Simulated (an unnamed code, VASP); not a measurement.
# ZrS2: VASP beside the unnamed code, part 2 of 2

One calculation is typed for both programs; each brings its own data sets. How far apart do they land? Of the first pair: The structure shown is the start of the unnamed-code relaxation below; VASP solves that cell, so the two are compared at the walk's first step.

VASP 6.6.1 and the unnamed code.

So far: Starting point; the unnamed code: relaxation, PBE; VASP: single point, PBE, start cell, pair 1.

### 3. VASP: single point, PBE, start cell, pair 1 (continued)

Level of this step: PBE; plane waves and PAW (Zr_sv, S) (VASP).

Numbers of over 12 decimals in the logs are rounded to 6 here.

From OUTCAR (step 3):

```text
ion  position               nearest neighbor table
   1  0.000  0.000  0.312-   2 2.47   2 2.47   2 2.47   3 2.47   3 2.47   3 2.47
   2  0.333  0.667  0.366-   1 2.47   1 2.47   1 2.47
   3  0.333  0.667  0.259-   1 2.47   1 2.47   1 2.47

  LATTYP: Found a hexagonal cell.
 ALAT       =     3.2357000000
 C/A-ratio  =     9.3529724635

 Subroutine GETGRP returns: Found 12 space group operations
 (whereof  6 operations were pure point group operations)

The static configuration has the point symmetry C_3v.
 The point group associated with its full space group is D_3h.

 Found     12 irreducible k-points:

   k-points           NKPTS =     12   k-points in BZ     NKDIM =     12   number of bands    NBANDS=     18

   dimension x,y,z NGX =    24 NGY =   24 NGZ =  200
   dimension x,y,z NGXF=    48 NGYF=   48 NGZF=  400

   ENCUT  =  400.0 eV  29.40 Ry    5.42 a.u.   5.28  5.28 49.35*2*pi/ulx,y,z

   NELECT =      24.0000    total number of electrons

 k-points in reciprocal lattice and weights: Automatic mesh
   0.00000000  0.00000000  0.00000000       0.012
   0.11111111  0.00000000  0.00000000       0.074
   0.22222222  0.00000000  0.00000000       0.074
   0.33333333  0.00000000  0.00000000       0.074
   0.44444444  0.00000000  0.00000000       0.074
   0.11111111  0.11111111  0.00000000       0.074
   0.22222222  0.11111111  0.00000000       0.148
   0.33333333  0.11111111  0.00000000       0.148
   0.44444444  0.11111111  0.00000000       0.074
   0.22222222  0.22222222  0.00000000       0.074
   0.33333333  0.22222222  0.00000000       0.148
   0.33333333  0.33333333  0.00000000       0.025

 dipolmoment           0.000000      0.000000      0.000011 electrons x Angstroem

 average (electrostatic) potential at core
       1 -86.4214       2 -94.0793       3 -94.0794

 E-fermi :  -3.5414

 k-point     1 :       0.0000    0.0000    0.0000
  band No.  band energies     occupation
    ...
      8      -4.9975      2.00000
      9      -4.9975      2.00000
     10      -4.9218      2.00000
     11      -3.9053      2.00000
     12      -3.9053      2.00000
     13      -2.0942      0.00000
     14       0.5178      0.00000
     15       0.5178      0.00000
     16       0.7048      0.00000
     17       0.7048      0.00000
    ...

 k-point     2 :       0.1111    0.0000    0.0000
  band No.  band energies     occupation
    ...
      8      -5.5149      2.00000
      9      -5.3275      2.00000
     10      -4.8284      2.00000
     11      -4.2064      2.00000
     12      -3.9676      2.00000
     13      -2.1841      0.00000
     14       0.1328      0.00000
     15       0.4354      0.00000
     16       0.6692      0.00000
     17       1.0892      0.00000
    ...

 k-point     3 :       0.2222    0.0000    0.0000
  band No.  band energies     occupation
    ...
      8      -6.4063      2.00000
      9      -6.1381      2.00000
     10      -4.8090      2.00000
     11      -4.4333      2.00000
     12      -4.3279      2.00000
     13      -2.7026      0.00000
     14       0.0022      0.00000
     15       0.4241      0.00000
     16       0.9742      0.00000
     17       1.8329      0.00000
    ...

  Total        9.8502433      9.8502404      3.1612416      0.0000000      0.0000000     -0.0000000
  in kB       57.5138666     57.5138502     18.4579428      0.0000000      0.0000000     -0.0000000
  external PRESSURE =      44.4952199 kB  Pullay stress =       0.0000000 kB

  energy-cutoff  :      400.00
  volume of cell :      274.40
      direct lattice vectors                 reciprocal lattice vectors
     3.235700000  0.000000000  0.000000000     0.309052137  0.178431360  0.000000000
    -1.617850000  2.802198000  0.000000000     0.000000000  0.356862720  0.000000000
     0.000000000  0.000000000 30.263413000     0.000000000  0.000000000  0.033043200

 POSITION                                       TOTAL-FORCE (eV/Angst)
 -----------------------------------------------------------------------------------
      0.00000      0.00000      9.45430         0.000000      0.000000     -0.000000
     -0.00000      1.86813     11.07015         0.000000     -0.000000      0.995137
     -0.00000      1.86813      7.83844        -0.000000     -0.000000     -0.995137
 -----------------------------------------------------------------------------------
    total drift:                                0.000000      0.000002      0.001055

  FREE ENERGIE OF THE ION-ELECTRON SYSTEM (eV)
  ---------------------------------------------------
  free  energy   TOTEN  =       -19.9645577489 eV

  energy  without entropy=      -19.9645577473  energy(sigma->0) =      -19.96455775

 vacuum level on the upper side and lower side of the slab         2.617         2.617

 total charge
# of ion       s       p       d       tot
------------------------------------------
    1        2.201   6.048   1.761  10.010
    2        1.358   2.429   0.000   3.787
    3        1.358   2.429   0.000   3.787
--------------------------------------------------
tot          4.917  10.906   1.761  17.583

[... 3 further parts left out ...]
```

### 4. Differences

Known differences besides the potentials themselves: the unnamed code cuts the interaction across the vacuum, VASP repeats the sheet with a dipole correction (LDIPOL); the cutoff is 420 eV in the unnamed code and 400 eV in VASP. Total energies have different zeros and are not compared.

Forces (eV/Å; atoms numbered as in POSCAR):

| atom | unnamed code x, y, z | VASP x, y, z |
| --- | --- | --- |
| Zr1 | 0.000, 0.000, 0.000 | 0.000, 0.000, 0.000 |
| S2 | 0.000, 0.000, 0.993 | 0.000, 0.000, 0.995 |
| S3 | 0.000, 0.000, -0.993 | 0.000, 0.000, -0.995 |

The forces differ by 0.8 meV/Å r.m.s., which is 0.2 % of the r.m.s. force of 0.469 eV/Å (both taken over all components). Where the cell holds vacuum, a pressure given here is an average over it and none of the material.

### 5. The unnamed code: relaxation, PBE

This run makes the geometry at which the two programs are then compared.

The structure compared here is the end of the unnamed-code relaxation.

This is the run of step 2 again, met here at its other cell.

### 6. VASP: single point, PBE, relaxed cell, pair 2

The same cell, functional, mesh and smearing now go to VASP, with its own data sets.

The input, INCAR:

```
SYSTEM = ZrS2
PREC = Accurate
ENCUT = 400
EDIFF = 1E-06
NELM = 120
ISMEAR = -1
SIGMA = 0.02
LREAL = .FALSE.
ALGO = Normal
GGA = PE
NBANDS = 18
LASPH = .TRUE.
LORBIT = 11
LWAVE = .FALSE.
LCHARG = .FALSE.
ISIF = 2
LDIPOL = .TRUE.
IDIPOL = 3
DIPOL = 0.5 0.5 0.312
LVHAR = .TRUE.
GGA_COMPAT = .FALSE.
EFERMI = MIDGAP
NELMDL = -8
```

The input, POSCAR:

```
ZrS2
1.0
    3.5748626190      0.0000000000      0.0000000000
   -1.7874313095      3.0959218431      0.0000000000
    0.0000000000      0.0000000000     30.2634131406
Zr S
1 2
Direct
    0.0000000000      0.0000000000      0.3124002101
    0.3333333333      0.6666666667      0.3643451049
    0.3333333333      0.6666666667      0.2604553153
```

The input, KPOINTS:

```
Automatic mesh
0
Gamma
9 9 1
0 0 0
```

The projector-augmented-wave data sets are Zr_sv and S (PBE family, release 64).

Command:

```sh
$ mpirun -np 1 vasp_std
```

The log of the run:

```text
[... set-up lines as in an earlier step ...]
 entering main loop
       N       E                     dE             d eps       ncg     rms          rms(c)
DAV:   1     0.143142209049E+03    0.14314E+03   -0.91564E+03   576   0.791E+02
DAV:   2    -0.458363261246E+01   -0.14773E+03   -0.14494E+03   586   0.200E+02
DAV:   3    -0.227753772277E+02   -0.18192E+02   -0.18156E+02   854   0.629E+01
DAV:   4    -0.230449391686E+02   -0.26956E+00   -0.26916E+00   582   0.837E+00
[...]
DAV:  23    -0.208721050969E+02   -0.37426E-05   -0.92836E-08   394   0.891E-04    0.666E-04
DAV:  24    -0.208721077843E+02   -0.26874E-05   -0.77925E-08   412   0.674E-04    0.187E-04
DAV:  25    -0.208721087816E+02   -0.99732E-06   -0.16372E-08   332   0.363E-04
   1 F= -.20872109E+02 E0= -.20872109E+02  d E =-.248625E-11
```

OUTCAR, selected parts (step 6):

```text
  Total       -0.0310557     -0.0310557     -0.0374287      0.0000000     -0.0000000      0.0000000
  in kB       -0.1485542     -0.1485542     -0.1790391      0.0000000     -0.0000000      0.0000000
  external PRESSURE =      -0.1587158 kB  Pullay stress =       0.0000000 kB

 POSITION                                       TOTAL-FORCE (eV/Angst)
 -----------------------------------------------------------------------------------
      0.00000      0.00000      9.45430        -0.000000      0.000000      0.000000
     -0.00000      2.06395     11.02633         0.000000     -0.000000      0.002278
     -0.00000      2.06395      7.88227         0.000000     -0.000000     -0.002278
 -----------------------------------------------------------------------------------
    total drift:                               -0.000000      0.000000      0.000080

  FREE ENERGIE OF THE ION-ELECTRON SYSTEM (eV)
  ---------------------------------------------------
  free  energy   TOTEN  =       -20.8721087816 eV

  energy  without entropy=      -20.8721087816  energy(sigma->0) =      -20.87210878

[... 1 part as in an earlier step ...]

[... 2 further parts left out ...]
[key lines of the parts left out:]
E-fermi :  -4.0640
```

### 7. Comparison

Compared:

| quantity | unnamed code | VASP | difference |
| --- | --- | --- | --- |
| gap on the k mesh (eV) | 1.018 | 1.025 | -0.007 |

The largest component of a force difference here is 2 meV/Å. A gap on the mesh is an upper bound, since the band edges may lie between its points. Where the cell holds vacuum, a pressure given here is an average over it and none of the material.

### 8. What came out

```
r.m.s. force difference (single point, PBE, start cell, pair 1)           : 0.18 % of the r.m.s. force
difference in gap on the k mesh (single point, PBE, relaxed cell, pair 2) : -0.0073 eV
```

**Reading.** The difference in gap on the k mesh is -0.0073 eV (single point, PBE, relaxed cell, pair 2), within the 0.08 eV picked in this series as the mark of a large difference. Such differences can come from data sets, numerical settings and the points named under the comparisons, not from the functional's error against experiment.

[Lines on the potential files, build, host, timing and source positions are cut from VASP's logs without a mark.]

[Logs are printed without paths, hosts, clocks, repeated set-up lines and the standing remarks that a program may print on its own settings, such as how far it seeks lower states.]

[Hosts, paths, dates, database ids (printed as entryN), source tags and the programs' standing remarks are cut or masked in the printed files.]

[VASP runs that did not converge can be left out without a line of their own.]
